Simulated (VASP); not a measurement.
Data:

```
PtS2
1.0
    1.80823    -3.13194     0.00000
    1.80823     3.13194     0.00000
    0.00000     0.00000     5.70569
Pt S
1 2
Direct
  0.00000   0.00000   0.00000
  0.33333   0.66667   0.22053
  0.66667   0.33333   0.77947
```

Calculation: r2SCAN meta-GGA, VASP's PBE PAW potentials (set 64) (plane waves; VASP). Numerical set-up: 520 eV cut-off, 7×7×4 Γ-centred mesh, Gaussian smearing of 0.050 eV, potentials Pt S.

Q: The ions and cell shape at fixed volume are relaxed. Predict the relaxed structure.

A: 
```
PtS2
1.0
    1.77363    -3.07201     0.00000
    1.77363     3.07201     0.00000
    0.00000     0.00000     5.93047
Pt S
1 2
Direct
  0.00000   0.00000   0.00000
  0.33333   0.66667   0.20831
  0.66667   0.33333   0.79169
```
Space group P-3m1 (164), at a tolerance of 0.03 Å.

Q: How much energy does the relaxation gain?

A: The energy (σ→0) changes by -24.7 meV/atom, in 8 ionic steps.

| step | E(σ→0) (eV) | max force (eV/Å) | pressure (GPa) | volume (Å³) |
|---|---|---|---|---|
| 1 | -68.7954 | 0.728 | -6.57 | 64.63 |
| 2 | -68.8442 | 0.349 | -4.03 | 64.63 |
| 3 | -68.8634 | 0.071 | -1.21 | 64.63 |
| 4 | -68.8635 | 0.110 | -0.94 | 64.63 |
| 5 | -68.8688 | 0.047 | -0.55 | 64.63 |
| 6 | -68.8696 | 0.011 | -0.34 | 64.63 |
| 7 | -68.8696 | 0.013 | -0.35 | 64.63 |
| 8 | -68.8696 | 0.003 | -0.42 | 64.63 |

The compound is PtS2 in the 1T layered structure. This cell is one point of a volume scan, at 1.06 of the reference volume. Symmetry was kept, so distortions that lower it aren't found.
